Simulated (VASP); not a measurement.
Input:

```yaml
crystal:
  lattice:
    - [1.85094, -3.20592, 0.00000]
    - [1.85094, 3.20592, 0.00000]
    - [0.00000, 0.00000, 5.96583]
  atoms:
    - { symbol: Hf, position: [0.00000, 0.00000, 0.00000] }
    - { symbol: S, position: [0.33333, 0.66667, 0.25000] }
    - { symbol: S, position: [0.66667, 0.33333, 0.75000] }
```

These are LDA (Ceperley-Alder, Perdew-Zunger), VASP's LDA PAW potentials (set 64) (plane waves; VASP 6.6.1) values and carry that method's errors. Settings: 300 eV cut-off, 8×8×5 Γ-centred mesh, Fermi-Dirac smearing of 0.020 eV, potentials Hf_pv S.

At this cut-off the stress carries a Pulay error, which pulls relaxed volumes low.

### Question
Give the stress tensor in GPa (positive for a compressed cell).

### Answer

```
-10.78    0.00    0.00
  0.00  -10.78    0.00
  0.00    0.00   -9.42
```
The pressure is its mean diagonal, -10.33 GPa.

The structure is a typed HfS2 crystal. The cell was not relaxed at this level.
